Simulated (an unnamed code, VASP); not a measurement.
# WS2: VASP beside the unnamed code

Aim: how closely do two programs agree when they are given the same cell, functional and k mesh? The cell is taken from a series of runs on this material, whose earlier steps may have relaxed, scaled, displaced or heated it; both programs get it as it stands.

Program: the unnamed code. Level of theory: plane waves, with VASP 6.6.1 beside it; PBEsol. Results are calculated unless marked as measured.

## Step 1: Starting point

The cell holds 3 atoms: 1 W and 2 S. Its edges and angles: a = 3.240 Å, b = 3.170 Å, c = 30.000 Å, α = 90.0°, β = 90.0°, γ = 120.7°. Vacuum lies along c.

Structure file:

```xyz
3
Lattice="3.2402 0.0000 0.0000 -1.6201 2.7244 0.0000 0.0000 0.0000 30.0000" Properties=species:S:1:pos:R:3
W     0.0000    1.8096   10.0000
S     1.6201    0.9115   11.5497
S     1.6201    0.9115    8.4503
```

## Step 2: VASP: zone-centre phonons, PBEsol, pair 1

Second derivatives magnify differences that forces hide, and they need a tight electronic threshold.

Lines of VASP's logs that name or quote its potential files are left out.

File INCAR:

```
SYSTEM = WS2
PREC = Accurate
ENCUT = 600
EDIFF = 1E-08
NELM = 120
ISMEAR = 0
SIGMA = 0.01
LREAL = .FALSE.
ALGO = Normal
GGA = PS
NBANDS = 15
LASPH = .TRUE.
LORBIT = 11
LWAVE = .FALSE.
LCHARG = .FALSE.
ISIF = 2
IBRION = 8
GGA_COMPAT = .FALSE.
EFERMI = MIDGAP
NELMDL = -8
KPAR = 2
```

File POSCAR:

```
WS2
1.0
    3.2402221064      0.0000000000      0.0000000000
   -1.6201110532      2.7243831631      0.0000000000
    0.0000000000      0.0000000000     30.0000000000
W S
1 2
Direct
    0.3321088567      0.6642177132      0.3333333333
    0.6672789050      0.3345578099      0.3849914168
    0.6672789050      0.3345578099      0.2816752498
```

File KPOINTS:

```
Automatic mesh
0
Gamma
12 12 1
0 0 0
```

Potentials, in the order of the species: W and S (PBE family, release 64).

On the command line:

```
$ mpirun -np 2 vasp_std
```

Numbers of over 12 decimals in the logs are rounded to 6 here.

Log:

```text
[banner, memory and clock lines left out]
running    2 mpi-ranks, on    1 nodes
 distrk:  each k-point on    1 cores,    2 groups
 distr:  one band on    1 cores,    1 groups

 POSCAR found type information on POSCAR W S
 POSCAR found :  2 types and       3 ions
|                                                                             |
|               ----> ADVICE to this user running VASP <----                  |
|                                                                             |
|     You enforced a specific xc type in the INCAR file but a different       |
|     [... a line on the potential file left out ...]
|     I HOPE YOU KNOW WHAT YOU ARE DOING!                                     |
|                                                                             |

 LDA part: xc-table for (Slater+PW92), standard interpolation
 POSCAR, INCAR and KPOINTS ok, starting setup
 FFT: planning ... GRIDC
 FFT: planning ... GRID_SOFT
 FFT: planning ... GRID
 WAVECAR not read
 entering main loop
       N       E                     dE             d eps       ncg     rms          rms(c)
DAV:   1     0.144846199534E+03    0.14485E+03   -0.60275E+03  1290   0.938E+02
DAV:   2    -0.706740998156E+01   -0.15191E+03   -0.14068E+03  2166   0.167E+02
DAV:   3    -0.262413727062E+02   -0.19174E+02   -0.19008E+02  1829   0.747E+01
DAV:   4    -0.266610745805E+02   -0.41970E+00   -0.41697E+00  1711   0.138E+01
DAV:   5    -0.266720218077E+02   -0.10947E-01   -0.10940E-01  1733   0.214E+00
DAV:   6    -0.266724837710E+02   -0.46196E-03   -0.46194E-03  1795   0.447E-01
DAV:   7    -0.266725021094E+02   -0.18338E-04   -0.18337E-04  1819   0.828E-02
DAV:   8    -0.266725030647E+02   -0.95535E-06   -0.95522E-06  1872   0.183E-02    0.280E+01
DAV:   9    -0.254894387487E+02    0.11831E+01   -0.32023E+00  1942   0.128E+01    0.121E+01
DAV:  10    -0.253438843171E+02    0.14555E+00   -0.10031E+00  1689   0.800E+00    0.587E+00
DAV:  11    -0.252749537146E+02    0.68931E-01   -0.14553E-01  1682   0.328E+00    0.919E-01
DAV:  12    -0.252735002516E+02    0.14535E-02   -0.26205E-02  1843   0.111E+00    0.445E-01
DAV:  13    -0.252718699306E+02    0.16303E-02   -0.65274E-03  1780   0.581E-01    0.166E-01
DAV:  14    -0.252718083648E+02    0.61566E-04   -0.52669E-04  1766   0.187E-01    0.576E-02
[...]
DAV:  23    -0.252720899652E+02   -0.76109E-05   -0.20278E-07  1675   0.133E-03    0.318E-04
DAV:  24    -0.252720935109E+02   -0.35458E-05   -0.96631E-08  1702   0.796E-04    0.264E-04
DAV:  25    -0.252720953794E+02   -0.18685E-05   -0.37054E-08  1531   0.468E-04    0.118E-04
DAV:  26    -0.252720959484E+02   -0.56898E-06   -0.49160E-09  1499   0.200E-04    0.115E-04
DAV:  27    -0.252720962246E+02   -0.27622E-06   -0.13025E-09  1282   0.143E-04    0.475E-05
DAV:  28    -0.252720962814E+02   -0.56812E-07    0.50716E-10  1436   0.599E-05    0.259E-05
DAV:  29    -0.252720963075E+02   -0.26129E-07    0.70835E-10  1142   0.416E-05    0.118E-05
DAV:  30    -0.252720963161E+02   -0.85945E-08    0.80357E-10  1303   0.249E-05
   1 F= -.25272096E+02 E0= -.25272096E+02  d E =0.000000E+00
 Linear response reoptimize wavefunctions to high precision
DAV:   1    -0.252720963175E+02   -0.13513E-08    0.83256E-10  1268   0.101E-05
DAV:   2    -0.252720963175E+02    0.15461E-10    0.84112E-10  1380   0.359E-06
 Linear response DOF=           6
 Linear response progress:
  Degree of freedom:   1/  6
       N       E                     dE             d eps       ncg     rms          rms(c)
RMM:   1    -0.113553658847E+00   -0.11355E+00   -0.10403E-01  4249   0.178E+00
RMM:   2    -0.108633290704E+00    0.49204E-02   -0.34620E-03  3532   0.369E-01    0.189E-01
RMM:   3    -0.108069746220E+00    0.56354E-03   -0.33736E-04  3517   0.100E-01    0.113E-01
RMM:   4    -0.107895869497E+00    0.17388E-03   -0.39387E-04  3448   0.117E-01    0.145E-02
RMM:   5    -0.107930095372E+00   -0.34226E-04   -0.63404E-06  3832   0.169E-02    0.377E-03
RMM:   6    -0.107938439853E+00   -0.83445E-05   -0.28143E-07  3830   0.324E-03    0.617E-04
RMM:   7    -0.107936412549E+00    0.20273E-05   -0.70547E-08  3997   0.815E-04    0.215E-04
RMM:   8    -0.107935435494E+00    0.97706E-06   -0.19761E-07  3998   0.272E-04    0.732E-05
RMM:   9    -0.107935154833E+00    0.28066E-06   -0.28503E-08  4076   0.114E-04    0.296E-05
RMM:  10    -0.107935166123E+00   -0.11290E-07    0.69898E-09  3979   0.751E-05    0.489E-06
RMM:  11    -0.107935185071E+00   -0.18948E-07   -0.12143E-09  4252   0.497E-05    0.246E-06
RMM:  12    -0.107935194895E+00   -0.98244E-08   -0.11196E-08  4107   0.450E-05    0.662E-07
 first order change of Fermi-energy   0.57541E-03
 force on displaced ion       1 direction 1 : -21.122  -0.011   0.000
 Linear response progress:
  Degree of freedom:   2/  6
       N       E                     dE             d eps       ncg     rms          rms(c)
RMM:   1    -0.114100557029E+00   -0.11410E+00   -0.10532E-01  2431   0.179E+00
RMM:   2    -0.109241317657E+00    0.48592E-02   -0.34476E-03  2037   0.368E-01    0.193E-01
RMM:   3    -0.108617360262E+00    0.62396E-03   -0.37563E-04  2021   0.105E-01    0.115E-01
RMM:   4    -0.108412976729E+00    0.20438E-03   -0.44368E-04  2045   0.123E-01    0.155E-02
RMM:   5    -0.108447373594E+00   -0.34397E-04   -0.72251E-06  2273   0.179E-02    0.514E-03
RMM:   6    -0.108455100533E+00   -0.77269E-05   -0.45955E-07  2252   0.379E-03    0.122E-03
RMM:   7    -0.108455714316E+00   -0.61378E-06   -0.41639E-08  2299   0.968E-04    0.503E-04
RMM:   8    -0.108453737162E+00    0.19772E-05   -0.13636E-08  2269   0.500E-04    0.761E-05
RMM:   9    -0.108453396193E+00    0.34097E-06    0.45550E-10  2386   0.135E-04    0.353E-05
RMM:  10    -0.108453399106E+00   -0.29130E-08    0.53128E-09  2314   0.701E-05    0.871E-06
 first order change of Fermi-energy  -0.22038E-01
 force on displaced ion       1 direction 2 :   0.000 -22.071   0.000
 Linear response progress:
  Degree of freedom:   3/  6
       N       E                     dE             d eps       ncg     rms          rms(c)
RMM:   1    -0.170182200206E+00   -0.17018E+00   -0.17104E-01  2881   0.200E+00
RMM:   2    -0.151502510580E+00    0.18680E-01   -0.65532E-03  2079   0.557E-01    0.197E-01
RMM:   3    -0.150696729815E+00    0.80578E-03   -0.61790E-04  2162   0.147E-01    0.118E-01
RMM:   4    -0.150530418528E+00    0.16631E-03   -0.45858E-04  2102   0.119E-01    0.412E-02
RMM:   5    -0.150621941320E+00   -0.91523E-04   -0.30581E-05  2235   0.324E-02    0.175E-02
RMM:   6    -0.150676204522E+00   -0.54263E-04   -0.94748E-06  2141   0.174E-02    0.504E-03
RMM:   7    -0.150660794084E+00    0.15410E-04   -0.31952E-07  2272   0.330E-03    0.163E-03
RMM:   8    -0.150662108403E+00   -0.13143E-05   -0.88774E-08  2214   0.112E-03    0.286E-04
RMM:   9    -0.150661715322E+00    0.39308E-06   -0.15387E-08  2345   0.311E-04    0.110E-04
RMM:  10    -0.150661532662E+00    0.18266E-06   -0.26887E-09  2239   0.254E-04    0.624E-05
RMM:  11    -0.150661431581E+00    0.10108E-06    0.60331E-09  2368   0.231E-04    0.503E-05
RMM:  12    -0.150661526261E+00   -0.94679E-07    0.19875E-08  2446   0.190E-04    0.469E-05
RMM:  13    -0.150661556537E+00   -0.30277E-07    0.38264E-08  2357   0.111E-04    0.259E-05
RMM:  14    -0.150661560562E+00   -0.40245E-08    0.95873E-09  2516   0.962E-05    0.779E-06
 first order change of Fermi-energy  -0.23823E-04
 force on displaced ion       1 direction 3 :  -0.000  -0.000 -32.669
 Linear response progress:
  Degree of freedom:   4/  6
       N       E                     dE             d eps       ncg     rms          rms(c)
RMM:   1    -0.945012891344E-01   -0.94501E-01    0.88431E-03  5353   0.209E+00
RMM:   2    -0.931916964347E-01    0.13096E-02   -0.23264E-03  3594   0.386E-01    0.131E-01
RMM:   3    -0.933864429336E-01   -0.19475E-03   -0.12034E-04  3656   0.701E-02    0.757E-02
RMM:   4    -0.936611023087E-01   -0.27466E-03   -0.76680E-05  3782   0.463E-02    0.141E-02
RMM:   5    -0.936029788914E-01    0.58123E-04   -0.37493E-06  3975   0.112E-02    0.518E-03
RMM:   6    -0.935811378190E-01    0.21841E-04   -0.40051E-07  3966   0.338E-03    0.244E-03
RMM:   7    -0.935909147975E-01   -0.97770E-05   -0.12506E-07  3921   0.144E-03    0.546E-04
RMM:   8    -0.935897496318E-01    0.11652E-05   -0.10120E-07  4094   0.376E-04    0.144E-04
RMM:   9    -0.935892159785E-01    0.53365E-06   -0.12943E-07  4171   0.151E-04    0.784E-05
RMM:  10    -0.935891312470E-01    0.84732E-07   -0.49019E-08  4183   0.101E-04    0.153E-05
RMM:  11    -0.935891644082E-01   -0.33161E-07   -0.30535E-08  4357   0.851E-05    0.363E-06
RMM:  12    -0.935891626335E-01    0.17747E-08   -0.55989E-08  4218   0.812E-05    0.819E-07
 first order change of Fermi-energy  -0.33811E-03
 force on displaced ion       2 direction 1 : -10.270  -0.001  -0.000
 Linear response progress:
  Degree of freedom:   5/  6
       N       E                     dE             d eps       ncg     rms          rms(c)
RMM:   1    -0.937893393672E-01   -0.93789E-01    0.30962E-03  3065   0.208E+00
RMM:   2    -0.921422329046E-01    0.16471E-02   -0.24153E-03  2091   0.388E-01    0.130E-01
RMM:   3    -0.923296917560E-01   -0.18746E-03   -0.11377E-04  2107   0.693E-02    0.755E-02
RMM:   4    -0.925976258578E-01   -0.26793E-03   -0.70387E-05  2208   0.450E-02    0.138E-02
RMM:   5    -0.925513173163E-01    0.46309E-04   -0.29023E-06  2323   0.106E-02    0.660E-03
RMM:   6    -0.925193863804E-01    0.31931E-04   -0.11014E-06  2248   0.481E-03    0.230E-03
RMM:   7    -0.925199597419E-01   -0.57336E-06   -0.18601E-08  2362   0.944E-04    0.153E-03
RMM:   8    -0.925291547557E-01   -0.91950E-05   -0.54043E-08  2168   0.120E-03    0.381E-04
RMM:   9    -0.925285864430E-01    0.56831E-06    0.20056E-08  2404   0.329E-04    0.172E-04
RMM:  10    -0.925280715196E-01    0.51492E-06    0.38809E-08  2394   0.140E-04    0.744E-05
RMM:  11    -0.925279919263E-01    0.79593E-07    0.38378E-08  2425   0.116E-04    0.152E-05
RMM:  12    -0.925279835439E-01    0.83824E-08   -0.53986E-08  2567   0.977E-05    0.527E-06
 first order change of Fermi-energy   0.11202E-01
 force on displaced ion       2 direction 2 :  -0.000 -10.672  -0.506
 Linear response progress:
  Degree of freedom:   6/  6
       N       E                     dE             d eps       ncg     rms          rms(c)
RMM:   1    -0.159941776283E+00   -0.15994E+00    0.17242E-02  3059   0.215E+00
RMM:   2    -0.156478454196E+00    0.34633E-02   -0.32334E-03  2105   0.427E-01    0.350E-01
RMM:   3    -0.156365048324E+00    0.11341E-03   -0.39096E-04  2185   0.125E-01    0.253E-01
RMM:   4    -0.156503111138E+00   -0.13806E-03   -0.26395E-04  2174   0.774E-02    0.448E-02
RMM:   5    -0.156484114949E+00    0.18996E-04   -0.86116E-05  2151   0.475E-02    0.169E-02
RMM:   6    -0.156484276844E+00   -0.16189E-06   -0.35726E-06  2212   0.121E-02    0.447E-03
RMM:   7    -0.156484261022E+00    0.15822E-07   -0.29360E-07  2299   0.299E-03    0.233E-03
RMM:   8    -0.156486821337E+00   -0.25603E-05   -0.14552E-08  2333   0.715E-04    0.155E-03
RMM:   9    -0.156493934415E+00   -0.71131E-05   -0.59099E-08  2185   0.983E-04    0.338E-04
RMM:  10    -0.156495747860E+00   -0.18134E-05   -0.15620E-08  2322   0.362E-04    0.451E-04
RMM:  11    -0.156499426333E+00   -0.36785E-05   -0.47276E-08  2470   0.676E-04    0.175E-04
RMM:  12    -0.156500850877E+00   -0.14245E-05   -0.24658E-07  2469   0.282E-04    0.758E-05
RMM:  13    -0.156502165367E+00   -0.13145E-05   -0.33081E-07  2539   0.338E-04    0.398E-05
RMM:  14    -0.156502170645E+00   -0.52779E-08   -0.97446E-08  2521   0.146E-04    0.601E-05
 first order change of Fermi-energy   0.29901E+00
 force on displaced ion       2 direction 3 :  -0.000  -0.507 -18.456
 Linear response finished
```

OUTCAR, selected parts (step 2):

```text
ion  position               nearest neighbor table
   1  0.332  0.664  0.333-   3 2.40   2 2.40   3 2.42   2 2.42   3 2.42   2 2.42
   2  0.667  0.335  0.385-   1 2.40   1 2.42   1 2.42
   3  0.667  0.335  0.282-   1 2.40   1 2.42   1 2.42

  LATTYP: Found a base centered orthorhombic cell.
 ALAT       =     3.2402221064
 B/A-ratio  =     1.6816027258
 C/A-ratio  =     9.2586245680

 Subroutine GETGRP returns: Found  4 space group operations
 (whereof  2 operations were pure point group operations)

The static configuration has the point symmetry C_1h.
 The point group associated with its full space group is C_2v.

 Found     43 irreducible k-points:

   k-points           NKPTS =     43   k-points in BZ     NKDIM =     43   number of bands    NBANDS=     15

   dimension x,y,z NGX =    28 NGY =   28 NGZ =  240
   dimension x,y,z NGXF=    56 NGYF=   56 NGZF=  480

   ENCUT  =  600.0 eV  44.10 Ry    6.64 a.u.   6.47  6.33 59.92*2*pi/ulx,y,z

   NELECT =      18.0000    total number of electrons

 k-points in reciprocal lattice and weights: Automatic mesh
   0.00000000  0.00000000  0.00000000       0.007
   0.08333333  0.00000000  0.00000000       0.028
   0.16666667  0.00000000  0.00000000       0.028
   0.25000000  0.00000000  0.00000000       0.028
   0.33333333  0.00000000  0.00000000       0.028
   0.41666667  0.00000000  0.00000000       0.028
   0.50000000  0.00000000  0.00000000       0.014
   0.00000000  0.08333333  0.00000000       0.014
   0.08333333  0.08333333  0.00000000       0.028
[...]
0.16666667  0.41666667  0.00000000       0.014
   0.00000000  0.50000000  0.00000000       0.007

 average (electrostatic) potential at core
       1 -48.8176       2 -94.8781       3 -94.8781

  Total       -2.4220865     -0.6887290     -0.0988094      0.0000000      0.0000000      0.0000000
  in kB      -14.6533193     -4.1667239     -0.5977843      0.0000000      0.0000000      0.0000000
  external PRESSURE =      -6.4726092 kB  Pullay stress =       0.0000000 kB

  energy-cutoff  :      600.00
  volume of cell :      264.83
      direct lattice vectors                 reciprocal lattice vectors
     3.240222106  0.000000000  0.000000000     0.308620819  0.183527782  0.000000000
    -1.620111053  2.724383163  0.000000000     0.000000000  0.367055565  0.000000000
     0.000000000  0.000000000 30.000000000     0.000000000  0.000000000  0.033333333

 POSITION                                       TOTAL-FORCE (eV/Angst)
 -----------------------------------------------------------------------------------
      0.00000      1.80958     10.00000         0.000000     -0.002477     -0.000000
      1.62011      0.91146     11.54974        -0.000000      0.001238     -0.029252
      1.62011      0.91146      8.45026        -0.000000      0.001238      0.029252
 -----------------------------------------------------------------------------------
    total drift:                               -0.000000     -0.000005      0.000000

 Eigenvectors and eigenvalues of the dynamical matrix
 ----------------------------------------------------

   1 f  =   12.970004 THz    81.492936 2PiTHz  432.632750 cm-1    53.639601 meV
             X         Y         Z           dx          dy          dz
      0.000000  1.809584 10.000000    -0.000000   -0.000000   -0.507736
      1.620111  0.911464 11.549743     0.000000    0.039134    0.607923
      1.620111  0.911464  8.450257     0.000000   -0.039134    0.607923

   2 f  =   12.537212 THz    78.773627 2PiTHz  418.196384 cm-1    51.849720 meV
             X         Y         Z           dx          dy          dz
      0.000000  1.809584 10.000000    -0.000000   -0.045956   -0.000000
      1.620111  0.911464 11.549743     0.000000    0.055185    0.704201
      1.620111  0.911464  8.450257     0.000000    0.055185   -0.704201

   3 f  =   10.633581 THz    66.812759 2PiTHz  354.698080 cm-1    43.976937 meV
             X         Y         Z           dx          dy          dz
      0.000000  1.809584 10.000000    -0.000000   -0.506494    0.000000
      1.620111  0.911464 11.549743     0.000000    0.606325   -0.064042
      1.620111  0.911464  8.450257     0.000000    0.606325    0.064042

   4 f  =   10.420116 THz    65.471522 2PiTHz  347.577667 cm-1    43.094119 meV
             X         Y         Z           dx          dy          dz
      0.000000  1.809584 10.000000    -0.508530    0.000000    0.000000
      1.620111  0.911464 11.549743     0.608850   -0.000000    0.000000
      1.620111  0.911464  8.450257     0.608850   -0.000000   -0.000000

   5 f  =    8.849297 THz    55.601775 2PiTHz  295.180788 cm-1    36.597737 meV
             X         Y         Z           dx          dy          dz
      0.000000  1.809584 10.000000     0.000000   -0.000000   -0.028233
      1.620111  0.911464 11.549743    -0.000000   -0.706023    0.033659
      1.620111  0.911464  8.450257     0.000000    0.706023    0.033659

   6 f  =    8.720376 THz    54.791740 2PiTHz  290.880443 cm-1    36.064562 meV
             X         Y         Z           dx          dy          dz
      0.000000  1.809584 10.000000     0.000000   -0.000000   -0.000000
      1.620111  0.911464 11.549743     0.707107   -0.000000    0.000000
      1.620111  0.911464  8.450257    -0.707107    0.000000    0.000000

   7 f/i=    0.000146 THz     0.000919 2PiTHz    0.004880 cm-1     0.000605 meV
             X         Y         Z           dx          dy          dz
      0.000000  1.809584 10.000000     0.861044   -0.000000   -0.000000
      1.620111  0.911464 11.549743     0.359585   -0.000000   -0.000000
      1.620111  0.911464  8.450257     0.359585   -0.000000   -0.000000

   8 f/i=    0.000996 THz     0.006257 2PiTHz    0.033215 cm-1     0.004118 meV
             X         Y         Z           dx          dy          dz
      0.000000  1.809584 10.000000     0.000000   -0.000000    0.861050
      1.620111  0.911464 11.549743     0.000000   -0.000073    0.359578
      1.620111  0.911464  8.450257     0.000000    0.000073    0.359578

   9 f/i=    0.001574 THz     0.009893 2PiTHz    0.052519 cm-1     0.006512 meV
             X         Y         Z           dx          dy          dz
      0.000000  1.809584 10.000000     0.000000    0.861018    0.000000
      1.620111  0.911464 11.549743     0.000000    0.359617   -0.000087
      1.620111  0.911464  8.450257     0.000000    0.359617    0.000087

 ELASTIC MODULI CONTR FROM IONIC RELAXATION (kBar)
 Direction    XX          YY          ZZ          XY          YZ          ZX
 --------------------------------------------------------------------------------
 XX         -98.9312    -67.3336   -226.6607     -0.0000     -0.0000     -0.0000
 YY         -67.3336    -94.6255   -216.7338      0.0000      0.0000     -0.0000
 ZZ        -226.6607   -216.7338   -599.2642     -0.0000      0.0000     -0.0000
 XY          -0.0000      0.0000     -0.0000     -4.7853      0.0000     -0.0000
 YZ           0.0000      0.0000      0.0000      0.0000   -311.6592     -0.0000
 ZX          -0.0000     -0.0000     -0.0000     -0.0000     -0.0000   -267.2823
 --------------------------------------------------------------------------------
```

This run has no spin polarisation, so a moment on W, if there is one, isn't seen. The data set W keeps the semicore shell frozen, which is cheaper and a little less accurate.

(Part 1 of 3 ends here.)

[Lines on the potential files, build, host, timing and source positions are cut from VASP's logs without a mark.]

[Logs are printed without paths, hosts, clocks, repeated set-up lines and the standing remarks that a program may print on its own settings, such as how far it seeks lower states.]

[Hosts, paths, dates, database ids (printed as entryN), source tags and the programs' standing remarks are cut or masked in the printed files.]

[VASP runs that did not converge can be left out without a line of their own.]
